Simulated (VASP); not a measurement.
VASP input:

### POSCAR
```
Yb
1
    0.0000000000     2.7948000000     2.7948000000
    2.7948000000     0.0000000000     2.7948000000
    2.7948000000     2.7948000000     0.0000000000
Yb
1
Direct
  0.0000000000   0.0000000000   0.0000000000
```

INCAR:
```
SYSTEM = Yb
PREC = Accurate
ENCUT = 400
EDIFF = 1E-6
NELM = 100
ALGO = Normal
LREAL = .FALSE.
LASPH = .TRUE.
ISMEAR = 1
SIGMA = 0.1
GGA = PE
LMAXMIX = 6
LWAVE = .FALSE.
LCHARG = .FALSE.
ISIF = 2
```

KPOINTS:
```
Automatic mesh
0
Gamma
9 9 9
0 0 0
```

POTCAR, in this order: Yb_2 (PBE.64 set). Program: vasp_gam.

### Question
What happens when VASP runs on this input?

### Answer
There is a fault: the Γ-only program was given a k-mesh. VASP stops with an error: You are using the Gamma-point-only version with more than one k-point or some other non-Gamma k-point. ----> I REFUSE TO CONTINUE WITH THIS SICK JOB ... BYE!!! <----

### standard output
```
 POSCAR found type information on POSCAR Yb
 POSCAR found :  1 types and       1 ions
 Reading from existing POTCAR
 Reading from existing POTCAR
 LDA part: xc-table for (Slater+PW92), standard interpolation

 -----------------------------------------------------------------------------
|                                                                             |
|     EEEEEEE  RRRRRR   RRRRRR   OOOOOOO  RRRRRR      ###     ###     ###     |
|     E        R     R  R     R  O     O  R     R     ###     ###     ###     |
|     E        R     R  R     R  O     O  R     R     ###     ###     ###     |
|     EEEEE    RRRRRR   RRRRRR   O     O  RRRRRR       #       #       #      |
|     E        R   R    R   R    O     O  R   R                               |
|     E        R    R   R    R   O     O  R    R      ###     ###     ###     |
|     EEEEEEE  R     R  R     R  OOOOOOO  R     R     ###     ###     ###     |
|                                                                             |
|     You are using the Gamma-point-only version with more than one           |
|     k-point or some other non-Gamma k-point.                                |
|                                                                             |
|       ---->  I REFUSE TO CONTINUE WITH THIS SICK JOB ... BYE!!! <----       |
|                                                                             |
 -----------------------------------------------------------------------------
```

To mend it, run vasp_std.

The mended run (PBE GGA, plane waves, VASP's PBE PAW potentials (set 64)) converges, and its OSZICAR ends with
```
   1 F= -.14490871E+01 E0= -.14494314E+01  d E =0.103290E-02
```

The crystal is elemental Yb in the fcc structure. The cell was not relaxed at this level. The 4f electrons are frozen in the core of the lanthanide potential, so the filled 4f levels are missing from the bands.
